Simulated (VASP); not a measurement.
VASP runs on BaZn$_{2}$Ge$_{2}$ (space group I4/mmm) share one base input (LDA (Ceperley-Alder, Perdew-Zunger), plane waves, VASP's LDA PAW potentials (set 64)) and change the settings named in each case.

File POSCAR:
```
Ba(ZnGe)2
1
   -2.2737200000     2.2737200000     5.2527400000
    2.2737200000    -2.2737200000     5.2527400000
    2.2737200000     2.2737200000    -5.2527400000
Ba Zn Ge
1 2 2
Direct
  0.0000000000   0.0000000000   0.0000000000
  0.7500000000   0.2500000000   0.5000000000
  0.2500000000   0.7500000000   0.5000000000
  0.3762000000   0.3762000000   0.0000000000
  0.6238000000   0.6238000000   0.0000000000
```

### INCAR
```
LCHARG=.FALSE.
PREC=Accurate
LWAVE=.FALSE.
EDIFF=1E-6   ! SCF stop (eV)
ALGO=Normal   ! blocked Davidson
LASPH=.TRUE.   ! aspherical one-centre terms
SYSTEM=Ba(ZnGe)2
ISIF=2   ! forces and stress, cell fixed
NELM=100   ! most electronic steps
LREAL=.FALSE.   ! projection in real space or not
ISMEAR=-1
ENCUT=300
LMAXMIX=4   ! l cut-off of mixed one-centre charges
SIGMA=0.05   ! width (eV)
```

### KPOINTS
```
Automatic mesh
0
Gamma
6 6 6
0 0 0
```

POTCAR, in this order: Ba_sv Zn Ge_d (LDA.64 set). Program: vasp_std.

| change | E(σ→0) (eV/atom) | pressure (GPa) | −TS (eV) |
|---|---|---|---|
| base run | -3.6843 | -4.32 | -0.0106 |
| GGA = PS, POTCAR Ba_sv Zn Ge_d (PBE.64 set) | -3.4409 | -2.31 | -0.0104 |
| GGA_COMPAT = .FALSE., LNONCOLLINEAR = .TRUE., LSORBIT = .TRUE., MAGMOM = 0.0 0.0 0.0 0.0 0.0 0.0 0.0 0.0 0.0 0.0 0.0 0.0 0.0 0.0 0.0, program vasp_ncl | -3.7316 | -4.29 | -0.0101 |
| KPOINTS 1×1×1 Γ-centred mesh | … | … | … |

Problem. Complete the blanks.

Solution. 
- KPOINTS 1×1×1 Γ-centred mesh, E(σ→0) (eV/atom): -2.5444
- KPOINTS 1×1×1 Γ-centred mesh, pressure (GPa): -0.22
- KPOINTS 1×1×1 Γ-centred mesh, −TS (eV): -0.2320

One k-point is far too few for this metal, so the last row shows sampling error, not the material. Its small pressure is a cancellation: the diagonal stresses are 8.0, 8.0 and -16.7 GPa, against -4.4, -4.4 and -4.1 GPa on the 6×6×6 mesh.

Energies of different potentials or functionals have different zeros. At this cut-off the stress carries a Pulay error, which pulls relaxed volumes low.

The structure comes from a computed database's BaZn2Ge2 entry (I4/mmm); how it stands against other phases isn't given here. The cell was not relaxed at this level, and it may have been scaled.
